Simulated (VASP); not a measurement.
OSZICAR of a VASP run on FeGe (space group P6/mmm):

**OSZICAR**
```
       N       E                     dE             d eps       ncg     rms          rms(c)
DAV:   1     0.562144767201E+03    0.56214E+03   -0.25341E+04  6419   0.355E+03
DAV:   2     0.233770337796E+02   -0.53877E+03   -0.51268E+03  5504   0.751E+02
DAV:   3    -0.873552850868E+02   -0.11073E+03   -0.10517E+03  5536   0.229E+02
DAV:   4    -0.942384886671E+02   -0.68832E+01   -0.67701E+01  6539   0.684E+01
DAV:   5    -0.944006583454E+02   -0.16217E+00   -0.16174E+00  6423   0.109E+01    0.251E+01
DAV:   6    -0.918774576938E+02    0.25232E+01   -0.77423E+01  6359   0.866E+01    0.262E+01
DAV:   7    -0.844576452272E+02    0.74198E+01   -0.22918E+01  6413   0.550E+01    0.667E+00
DAV:   8    -0.844784537696E+02   -0.20809E-01   -0.25804E+00  7601   0.103E+01    0.477E+00
DAV:   9    -0.844810258883E+02   -0.25721E-02   -0.34494E-01  5890   0.619E+00    0.205E+00
DAV:  10    -0.845221638933E+02   -0.41138E-01   -0.87313E-02  6684   0.258E+00    0.147E+00
DAV:  11    -0.845443124112E+02   -0.22149E-01   -0.29094E-02  7007   0.150E+00    0.107E+00
DAV:  12    -0.845461387825E+02   -0.18264E-02   -0.91069E-03  6509   0.136E+00    0.655E-01
DAV:  13    -0.845458606055E+02    0.27818E-03   -0.10461E-02  7614   0.155E+00    0.225E-01
DAV:  14    -0.845462381203E+02   -0.37751E-03   -0.26229E-03  6881   0.416E-01    0.798E-02
DAV:  15    -0.845463533999E+02   -0.11528E-03   -0.35310E-04  6501   0.349E-01    0.400E-02
DAV:  16    -0.845463646705E+02   -0.11271E-04   -0.56159E-05  6775   0.134E-01    0.192E-02
DAV:  17    -0.845463590772E+02    0.55933E-05   -0.16699E-05  6293   0.440E-02    0.796E-03
DAV:  18    -0.845463568877E+02    0.21895E-05   -0.15718E-06  4170   0.181E-02    0.376E-03
DAV:  19    -0.845463542245E+02    0.26632E-05   -0.50009E-07  2898   0.107E-02    0.108E-03
DAV:  20    -0.845463543904E+02   -0.16598E-06   -0.33783E-07  2824   0.552E-03
   1 F= -.84546354E+02 E0= -.84546612E+02  d E =-.845464E+02  mag=     5.9714
       N       E                     dE             d eps       ncg     rms          rms(c)
DAV:   1    -0.920137714095E+02   -0.74674E+01   -0.12726E+02  6253   0.168E+02    0.206E+01
DAV:   2    -0.894341980050E+02    0.25796E+01   -0.36784E+01  6429   0.724E+01    0.199E+01
DAV:   3    -0.854340081322E+02    0.40002E+01   -0.13385E+01  6363   0.398E+01    0.774E+00
DAV:   4    -0.847090176408E+02    0.72499E+00   -0.19356E+00  7183   0.138E+01    0.237E+00
DAV:   5    -0.846709260282E+02    0.38092E-01   -0.23311E-01  6682   0.459E+00    0.133E+00
DAV:   6    -0.846596969408E+02    0.11229E-01   -0.28315E-02  6212   0.206E+00    0.919E-01
DAV:   7    -0.846550117820E+02    0.46852E-02   -0.11003E-02  7096   0.111E+00    0.391E-01
DAV:   8    -0.846559574579E+02   -0.94568E-03   -0.38910E-03  6316   0.696E-01    0.113E-01
DAV:   9    -0.846560988928E+02   -0.14143E-03   -0.33325E-04  6118   0.203E-01    0.560E-02
DAV:  10    -0.846561089161E+02   -0.10023E-04   -0.85246E-05  6352   0.118E-01    0.228E-02
DAV:  11    -0.846561006737E+02    0.82423E-05   -0.38608E-05  6126   0.736E-02    0.878E-03
DAV:  12    -0.846561052976E+02   -0.46239E-05   -0.47885E-06  5327   0.218E-02    0.460E-03
DAV:  13    -0.846561059214E+02   -0.62376E-06   -0.75897E-07  2870   0.974E-03
   2 F= -.84656106E+02 E0= -.84656559E+02  d E =-.109752E+00  mag=     6.8913
       N       E                     dE             d eps       ncg     rms          rms(c)
DAV:   1    -0.856287954131E+02   -0.97269E+00   -0.14388E+01  6110   0.487E+01    0.735E+00
DAV:   2    -0.851183847183E+02    0.51041E+00   -0.34010E+00  6278   0.238E+01    0.646E+00
DAV:   3    -0.847990965457E+02    0.31929E+00   -0.10470E+00  6396   0.136E+01    0.278E+00
DAV:   4    -0.847041096929E+02    0.94987E-01   -0.21600E-01  7424   0.439E+00    0.962E-01
DAV:   5    -0.846940976385E+02    0.10012E-01   -0.26816E-02  7050   0.186E+00    0.448E-01
DAV:   6    -0.846914958559E+02    0.26018E-02   -0.64848E-03  6633   0.104E+00    0.206E-01
DAV:   7    -0.846913755676E+02    0.12029E-03   -0.92386E-04  6340   0.410E-01    0.109E-01
DAV:   8    -0.846913162750E+02    0.59293E-04   -0.19337E-04  6856   0.186E-01    0.569E-02
DAV:   9    -0.846912799204E+02    0.36355E-04   -0.27037E-05  6217   0.596E-02    0.203E-02
DAV:  10    -0.846912735284E+02    0.63921E-05   -0.11236E-05  6802   0.327E-02    0.620E-03
DAV:  11    -0.846912748160E+02   -0.12876E-05   -0.16779E-06  3986   0.121E-02    0.203E-03
DAV:  12    -0.846912750934E+02   -0.27744E-06   -0.24585E-07  2806   0.520E-03
   3 F= -.84691275E+02 E0= -.84690778E+02  d E =-.144921E+00  mag=     6.6884
       N       E                     dE             d eps       ncg     rms          rms(c)
DAV:   1    -0.846985804536E+02   -0.73056E-02   -0.10974E-01  6107   0.444E+00    0.631E-01
DAV:   2    -0.846950814329E+02    0.34990E-02   -0.25430E-02  6374   0.210E+00    0.580E-01
DAV:   3    -0.846923811800E+02    0.27003E-02   -0.78107E-03  6331   0.123E+00    0.232E-01
DAV:   4    -0.846916886672E+02    0.69251E-03   -0.15507E-03  7356   0.358E-01    0.960E-02
DAV:   5    -0.846916061577E+02    0.82509E-04   -0.26731E-04  6554   0.184E-01    0.368E-02
DAV:   6    -0.846916024347E+02    0.37230E-05   -0.62584E-05  7004   0.102E-01    0.147E-02
DAV:   7    -0.846916075802E+02   -0.51455E-05   -0.45412E-06  5251   0.192E-02    0.604E-03
DAV:   8    -0.846916119393E+02   -0.43591E-05   -0.74733E-07  3105   0.779E-03    0.345E-03
DAV:   9    -0.846916126590E+02   -0.71964E-06   -0.16676E-07  2764   0.563E-03
   4 F= -.84691613E+02 E0= -.84691248E+02  d E =-.145258E+00  mag=     6.7170
       N       E                     dE             d eps       ncg     rms          rms(c)
DAV:   1    -0.846929161042E+02   -0.13042E-02   -0.20829E-02  6107   0.193E+00    0.275E-01
DAV:   2    -0.846922228096E+02    0.69329E-03   -0.48146E-03  6366   0.915E-01    0.252E-01
DAV:   3    -0.846917184949E+02    0.50431E-03   -0.14558E-03  6323   0.531E-01    0.101E-01
DAV:   4    -0.846915818637E+02    0.13663E-03   -0.28923E-04  7335   0.155E-01    0.411E-02
DAV:   5    -0.846915684940E+02    0.13370E-04   -0.50418E-05  6592   0.801E-02    0.157E-02
DAV:   6    -0.846915715759E+02   -0.30819E-05   -0.11430E-05  6395   0.437E-02    0.643E-03
DAV:   7    -0.846915737552E+02   -0.21794E-05   -0.85245E-07  2860   0.942E-03    0.254E-03
DAV:   8    -0.846915754413E+02   -0.16860E-05   -0.18948E-07  2767   0.465E-03    0.156E-03
DAV:   9    -0.846915758044E+02   -0.36308E-06   -0.54843E-08  2761   0.290E-03
   5 F= -.84691576E+02 E0= -.84691273E+02  d E =-.145221E+00  mag=     6.7280
       N       E                     dE             d eps       ncg     rms          rms(c)
DAV:   1    -0.847196964472E+02   -0.28121E-01   -0.64148E-01  6752   0.628E+00    0.992E-01
DAV:   2    -0.847018458394E+02    0.17851E-01   -0.27704E-02  6737   0.256E+00    0.592E-01
DAV:   3    -0.846951350461E+02    0.67108E-02   -0.15953E-02  7019   0.223E+00    0.280E-01
DAV:   4    -0.846954135443E+02   -0.27850E-03   -0.53652E-03  6660   0.869E-01    0.109E-01
DAV:   5    -0.846953365088E+02    0.77035E-04   -0.63396E-04  7513   0.483E-01    0.591E-02
DAV:   6    -0.846953790986E+02   -0.42590E-04   -0.22739E-04  6545   0.141E-01    0.285E-02
DAV:   7    -0.846953758562E+02    0.32424E-05   -0.27296E-05  6051   0.115E-01    0.137E-02
DAV:   8    -0.846953751558E+02    0.70037E-06   -0.61528E-06  5800   0.308E-02
   6 F= -.84695375E+02 E0= -.84694908E+02  d E =-.379935E-02  mag=     6.7286
```

Q: Which electronic solver shows in the log?

A: It is blocked Davidson (ALGO = Normal, or the opening steps of other solvers). The INCAR had ALGO = Normal.

Q: How was spin treated?

A: Collinear spin (ISPIN = 2): the summary line carries one mag value, 6.73 μB in the cell.

Q: Can the final energy be trusted as converged?

A: Self-consistency was reached. It stopped with EDIFF = 1E-6, NELM = 100, NSW = 60 and EDIFFG = -0.02 after 6 ionic steps (r2SCAN meta-GGA, plane waves, VASP's PBE PAW potentials (set 64)). Energy and stress use the plane-wave basis of the starting cell. The iron moments ended parallel. Another spin order may lie lower. This phase of FeGe is known to order antiferromagnetically, with moments alternating from layer to layer along c; that needs a doubled cell and wasn't tried, so the energy is that of the ferromagnetic state.

The structure comes from a computed database's FeGe entry (P6/mmm); how it stands against other phases isn't given here. This run relaxes it. Symmetry was kept, so distortions that lower it aren't found.
